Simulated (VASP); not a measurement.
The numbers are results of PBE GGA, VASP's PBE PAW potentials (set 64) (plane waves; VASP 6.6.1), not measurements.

Input for VASP

INCAR:
```
ALGO  =  Normal
EDIFF  =  1E-6
ENCUT  =  400
GGA  =  PE
ISIF  =  2
ISMEAR  =  1
LASPH  =  .TRUE.
LCHARG  =  .FALSE.
LMAXMIX  =  4
LREAL  =  .FALSE.
LWAVE  =  .FALSE.
NELM  =  100
PREC  =  Accurate
SIGMA  =  0.1
SYSTEM  =  Ba(ZnAs)2
```

KPOINTS:
```
K-points
0
Gamma
8 8 8
0 0 0
```

POSCAR:
```
Ba(ZnAs)2
1
   -2.0537850000     2.0537850000     6.8109750000
    2.0537850000    -2.0537850000     6.8109750000
    2.0537850000     2.0537850000    -6.8109750000
Ba Zn As
1 2 2
Direct
  0.0000000000   0.0000000000   0.0000000000
  0.7500000000   0.2500000000   0.5000000000
  0.2500000000   0.7500000000   0.5000000000
  0.6386100000   0.6386100000   0.0000000000
  0.3613900000   0.3613900000   0.0000000000
```

POTCAR, in this order: Ba_sv Zn As (PBE.64 set). Program: vasp_std.

The run wrote:

File OSZICAR:
```
       N       E                     dE             d eps       ncg     rms          rms(c)
DAV:   1     0.275304293125E+03    0.27530E+03   -0.17431E+04  3068   0.153E+03
DAV:   2     0.903836602023E+01   -0.26627E+03   -0.26095E+03  3224   0.334E+02
DAV:   3    -0.171014775790E+02   -0.26140E+02   -0.25793E+02  3690   0.114E+02
DAV:   4    -0.177837210946E+02   -0.68224E+00   -0.68074E+00  4284   0.157E+01
DAV:   5    -0.177939842966E+02   -0.10263E-01   -0.10256E-01  3956   0.190E+00    0.694E+00
DAV:   6    -0.166493577940E+02    0.11446E+01   -0.52280E+00  3872   0.441E+01    0.566E+00
DAV:   7    -0.166482889672E+02    0.10688E-02   -0.14840E+00  3296   0.896E+00    0.266E+00
DAV:   8    -0.166473207130E+02    0.96825E-03   -0.49991E-02  4132   0.222E+00    0.836E-01
DAV:   9    -0.166474878450E+02   -0.16713E-03   -0.11480E-02  3558   0.167E+00    0.109E-01
DAV:  10    -0.166476692960E+02   -0.18145E-03   -0.13136E-03  3532   0.370E-01    0.662E-02
DAV:  11    -0.166478112533E+02   -0.14196E-03   -0.30531E-04  3936   0.131E-01    0.231E-02
DAV:  12    -0.166478242648E+02   -0.13011E-04   -0.57136E-05  3500   0.837E-02    0.751E-03
DAV:  13    -0.166478253075E+02   -0.10428E-05   -0.64065E-06  3298   0.169E-02    0.255E-03
DAV:  14    -0.166478248048E+02    0.50276E-06   -0.15018E-06  2294   0.136E-02
   1 F= -.16647825E+02 E0= -.16647795E+02  d E =-.900285E-04
```

OUTCAR:
```
------------------------ aborting loop because EDIFF is reached ----------------------------------------
  FORCE on cell =-STRESS in cart. coord.  units (eV):
  Direction    XX          YY          ZZ          XY          YZ          ZX
  --------------------------------------------------------------------------------------
  Total        1.6484451      1.6484451      1.2939350      0.0000000      0.0000000      0.0000000
  in kB       22.9829528     22.9829528     18.0403021      0.0000000      0.0000000      0.0000000
  external PRESSURE =      21.3354026 kB  Pullay stress =       0.0000000 kB
  volume of cell :      114.92
      direct lattice vectors                 reciprocal lattice vectors
    -2.053785000  2.053785000  6.810975000     0.000000000  0.243452942  0.073410929
     2.053785000 -2.053785000  6.810975000     0.243452942  0.000000000  0.073410929
     2.053785000  2.053785000 -6.810975000     0.243452942  0.243452942  0.000000000
  FREE ENERGIE OF THE ION-ELECTRON SYSTEM (eV)
  ---------------------------------------------------
  free  energy   TOTEN  =       -16.6478248048 eV

  energy  without entropy=      -16.6477347763  energy(sigma->0) =      -16.64779480
```
(Selected blocks of OUTCAR.)

The structure comes from a computed database's BaZn2As2 entry (I4/mmm); how it stands against other phases isn't given here. The cell was not relaxed at this level. The run is one of a series of settings (KPOINTS 8×8×8 Γ-centred mesh against the base run), some of them coarse on purpose.
